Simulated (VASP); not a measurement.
# GeSe (strained rocksalt): a PBE single-point calculation in VASP

INCAR

```
IBRION = -1
ENCUT = 520
PREC = Accurate
ISMEAR = -1
GGA = PE
ISIF = 2
EDIFF = 1E-7
NSW = 0
LWAVE = .FALSE.
LREAL = .FALSE.
NBANDS = 17
NELM = 120
LCHARG = .FALSE.
SIGMA = 0.02
LASPH = .TRUE.
```

KPOINTS

```
KPOINTS created by Atomic Simulation Environment
0
Gamma
8 8 8
0 0 0
```

KPOINTS_OPT

```
special points
8
Reciprocal
0.0000000000 0.0000000000 0.0000000000 1
0.5000000000 0.0000000000 0.5000000000 1
0.6250000000 0.2500000000 0.6250000000 1
0.3750000000 0.3750000000 0.7500000000 1
0.5000000000 0.5000000000 0.5000000000 1
0.5000000000 0.2500000000 0.7500000000 1
0.4894210000 0.4936930000 -0.4897460000 1
-0.0174150000 0.0105790000 0.4934080000 1
```

POSCAR

```
Ge Se
 1.0000000000000000
     0.0688827582000000    2.8235555123000000    2.8235555123000000
     2.8235555123000000    0.0688827582000000    2.8235555123000000
     2.8235555123000000    2.8235555123000000    0.0688827582000000
 Ge  Se
   1   1
Cartesian
  0.0000000000000000  0.0000000000000000  0.0000000000000000
  2.8579968914000013  2.8579968914000013  2.8579968914000013
```

VASP ran with the recommended PBE PAW datasets (20 valence electrons in the cell).

Command

```
mpirun -np 1 vasp_std
```

From OUTCAR

```
k-points           NKPTS =     65   k-points in BZ     NKDIM =     65   number of bands    NBANDS=     17

   NELECT =      20.0000    total number of electrons

   dimension x,y,z NGX =    30 NGY =   30 NGZ =   30
   dimension x,y,z NGXF=    60 NGYF=   60 NGZF=   60

  energy-cutoff  :      520.00
  volume of cell :       43.37
      direct lattice vectors                 reciprocal lattice vectors
     0.068882758  2.823555512  2.823555512    -0.183697116  0.179322411  0.179322411
     2.823555512  0.068882758  2.823555512     0.179322411 -0.183697116  0.179322411
     2.823555512  2.823555512  0.068882758     0.179322411  0.179322411 -0.183697116

 k-points in reciprocal lattice and weights: KPOINTS created by Atomic Simulation Env
   0.00000000  0.00000000  0.00000000       0.002
   0.12500000  0.00000000 -0.00000000       0.012
   0.25000000  0.00000000 -0.00000000       0.012
   0.37500000  0.00000000 -0.00000000       0.012
   0.50000000  0.00000000 -0.00000000       0.006
   0.12500000  0.12500000  0.00000000       0.012
   0.25000000  0.12500000  0.00000000       0.023
   0.37500000  0.12500000  0.00000000       0.023
   ...

 E-fermi :   5.6252

 k-point     1 :       0.0000    0.0000    0.0000
  band No.  band energies     occupation
      1     -19.6702      2.00000
      2     -19.6702      2.00000
      3     -19.6676      2.00000
      4     -19.6665      2.00000
      5     -19.6665      2.00000
      6      -9.6044      2.00000
      7       0.0795      2.00000
      8       2.8350      2.00000
      9       3.2453      2.00000
     10       3.2453      2.00000
     11       9.5959      0.00000
     12       9.5959      0.00000
     13       9.7375      0.00000
     14      11.0906      0.00000
     15      11.6271      0.00000
     16      11.6271      0.00000
     17      13.8787      0.00000

 k-point     2 :       0.1250    0.0000   -0.0000
  band No.  band energies     occupation
      1     -19.6707      2.00000
      2     -19.6704      2.00000
      3     -19.6669      2.00000
      4     -19.6663      2.00000
      5     -19.6658      2.00000
      6      -9.4425      2.00000
      7      -0.6911      2.00000
      8       2.8943      2.00000
      9       3.2395      2.00000
     10       3.6836      2.00000
     11       8.7444      0.00000
     12       8.7752      0.00000
     13       8.9053      0.00000
     14      11.5034      0.00000
     15      11.5978      0.00000
     16      12.0740      0.00000
     17      15.0906      0.00000

 k-point     3 :       0.2500    0.0000   -0.0000
  band No.  band energies     occupation
      1     -19.6720      2.00000
      2     -19.6713      2.00000
      3     -19.6661      2.00000
      4     -19.6649      2.00000
      5     -19.6639      2.00000
      6      -8.9877      2.00000
      7      -2.1531      2.00000
      8       2.9782      2.00000
      9       3.2556      2.00000
     10       4.3722      2.00000
     11       7.3439      0.00000
     12       7.4751      0.00000
     13       7.5919      0.00000
     14      12.0070      0.00000
     15      12.7830      0.00000
     16      13.3036      0.00000
     17      17.6241      0.00000

 k-point     4 :       0.3750    0.0000   -0.0000
  band No.  band energies     occupation
      1     -19.6735      2.00000
      2     -19.6724      2.00000
      3     -19.6659      2.00000
      4     -19.6629      2.00000
      5     -19.6617      2.00000
      6      -8.3792      2.00000
      7      -3.5078      2.00000
      8       3.1245      2.00000
      9       3.3271      2.00000
     10       4.9198      2.00000
     11       6.2385      0.00000
     12       6.4902      0.00000
     13       6.4966      0.00000
     14      13.3770      0.00000
     15      14.6605      0.00000
     16      15.2012      0.00000
     17      17.9795      0.00000

 k-point     5 :       0.5000    0.0000   -0.0000
  band No.  band energies     occupation
      1     -19.6741      2.00000
      2     -19.6729      2.00000
      3     -19.6658      2.00000
      4     -19.6621      2.00000
      5     -19.6608      2.00000
      6      -8.0363      2.00000
      7      -4.1186      2.00000
      8       3.2207      2.00000
      9       3.3808      2.00000
     10       5.3798      1.99999
     11       5.6391      0.66489
     12       5.9795      0.00000
     13       6.1144      0.00000
     14      14.9490      0.00000
     15      16.0485      0.00000
     16      17.1240      0.00000
     17      17.3745      0.00000

 k-point     6 :       0.1250    0.1250    0.0000
  band No.  band energies     occupation
      1     -19.6715      2.00000
      2     -19.6697      2.00000
      3     -19.6674      2.00000
      4     -19.6659      2.00000
      5     -19.6654      2.00000
      6      -9.3929      2.00000
      7      -0.7890      2.00000
      8       2.5973      2.00000
      9       2.8840      2.00000
     10       4.3363      2.00000
     11       7.3205      0.00000
     12       9.6490      0.00000
     13       9.7325      0.00000
     14      10.5265      0.00000
     15      12.3850      0.00000
     16      12.7281      0.00000
     17      14.1234      0.00000

 k-point     7 :       0.2500    0.1250    0.0000
  band No.  band energies     occupation
      1     -19.6729      2.00000
      2     -19.6700      2.00000
      3     -19.6672      2.00000
      4     -19.6646      2.00000
      5     -19.6640      2.00000
      6      -9.0408      2.00000
      7      -1.7679      2.00000
      8       2.3565      2.00000
      9       2.7380      2.00000
     10       4.5612      2.00000
     11       6.5854      0.00000
     12       8.9561      0.00000
     13       9.1512      0.00000
     14      10.5696      0.00000
     15      13.4299      0.00000
     16      13.8468      0.00000
     17      15.6151      0.00000

 k-point     8 :       0.3750    0.1250    0.0000
  band No.  band energies     occupation
      1     -19.6740      2.00000
      2     -19.6713      2.00000
      3     -19.6661      2.00000
      4     -19.6633      2.00000
      5     -19.6620      2.00000
      6      -8.4793      2.00000
      7      -3.0240      2.00000
      8       2.3622      2.00000
      9       2.6245      2.00000
     10       4.0049      2.00000
     11       6.8336      0.00000
     12       7.8421      0.00000
     13       8.2167      0.00000
     14      11.6317      0.00000
     15      14.8002      0.00000
     16      15.6348      0.00000
     17      17.7008      0.00000

 k-point     9 :       0.5000    0.1250   -0.0000
  band No.  band energies     occupation
      1     -19.6744      2.00000
      2     -19.6726      2.00000
      3     -19.6653      2.00000
      4     -19.6624      2.00000
      5     -19.6611      2.00000
      6      -8.0040      2.00000
      7      -3.8839      2.00000
      8       2.2154      2.00000
      9       2.6781      2.00000
     10       4.0024      2.00000
     11       6.5914      0.00000
     12       6.9601      0.00000
     13       8.0628      0.00000
     14      13.5222      0.00000
     15      15.6552      0.00000
     16      16.6833      0.00000
     17      17.2615      0.00000

 k-point    10 :      -0.3750    0.1250    0.0000
  band No.  band energies     occupation
      1     -19.6736      2.00000
      2     -19.6729      2.00000
      3     -19.6653      2.00000
      4     -19.6626      2.00000
      5     -19.6614      2.00000
      6      -8.1110      2.00000
      7      -3.7118      2.00000
      8       1.8890      2.00000
      9       3.1489      2.00000
     10       4.5752      2.00000
     11       6.0473      0.00000
     12       6.3716      0.00000
     13       8.6498      0.00000
     14      13.3442      0.00000
     15      14.6735      0.00000
     16      16.2412      0.00000
     17      18.0697      0.00000

 k-point    11 :      -0.2500    0.1250   -0.0000
  band No.  band energies     occupation
      1     -19.6728      2.00000
      2     -19.6718      2.00000
      3     -19.6659      2.00000
      4     -19.6643      2.00000
      5     -19.6625      2.00000
      6      -8.6653      2.00000
      7      -2.6762      2.00000
      8       1.9029      2.00000
      9       3.4750      2.00000
     10       5.0767      2.00000
     11       6.0373      0.00000
     12       6.4020      0.00000
     13       9.3507      0.00000
     14      11.9825      0.00000
     15      12.8738      0.00000
     16      15.7580      0.00000
     17      16.4206      0.00000

 ...

  Total        0.7996714      0.7996714      0.7996714     -0.1883398     -0.1883398     -0.1883398
  in kB       29.5386306     29.5386306     29.5386306     -6.9569822     -6.9569822     -6.9569822
  external PRESSURE =      29.5386306 kB  Pullay stress =       0.0000000 kB

 POSITION                                       TOTAL-FORCE (eV/Angst)
 -----------------------------------------------------------------------------------
      0.00000      0.00000      0.00000        -0.000000      0.000000      0.000000
      2.85800      2.85800      2.85800         0.000000     -0.000000     -0.000000
 -----------------------------------------------------------------------------------
    total drift:                               -0.000000      0.000000      0.000000

  FREE ENERGIE OF THE ION-ELECTRON SYSTEM (eV)
  ---------------------------------------------------
  free  energy   TOTEN  =        -8.4222643461 eV

  energy  without entropy=       -8.4221138451  energy(sigma->0) =       -8.42218910
```

The gap between bands v and c is -0.36 eV (bands overlap: a metal), the least direct gap is 0.00 eV and the pressure is 3.0 GPa.

Band v is the last that the valence electrons fill when counted band by band, and c is the next.

The run took about 46 s on one core of a shared host (Intel Xeon Platinum 8488C) and held 0.22 GiB at most.
